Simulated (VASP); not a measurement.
Data:

```yaml
crystal:
  lattice:
    - [1.42917, 0.82513, 2.34547]
    - [-1.42917, 0.82513, 2.34547]
    - [0.00000, -1.65026, 2.34547]
  atoms:
    - { symbol: Mn, position: [0.75002, 0.75002, 0.75002], spin: 2.5 }
    - { symbol: N, position: [0.24998, 0.24998, 0.24998] }
```

Calculation: PBEsol GGA, VASP's PBE PAW potentials (set 64) (plane waves; VASP). Settings: 600 eV cut-off, 14×14×14 Γ-centred mesh, first-order Methfessel-Paxton smearing of 0.10 eV, potentials Mn_pv N.

The moments were started parallel, and other spin orders were not tried in this run.

Problem. Give the stress tensor in GPa (positive for a compressed cell).

Solution. 
```
-1.17   0.00   0.00
 0.00  -1.17   0.00
 0.00   0.00  -2.64
```
The pressure is its mean diagonal, -1.66 GPa.

The structure was generated: MnN was put into the alpha-GeTe type (R3m), which need not be its known phase. This cell was strained or had an atom moved on purpose.
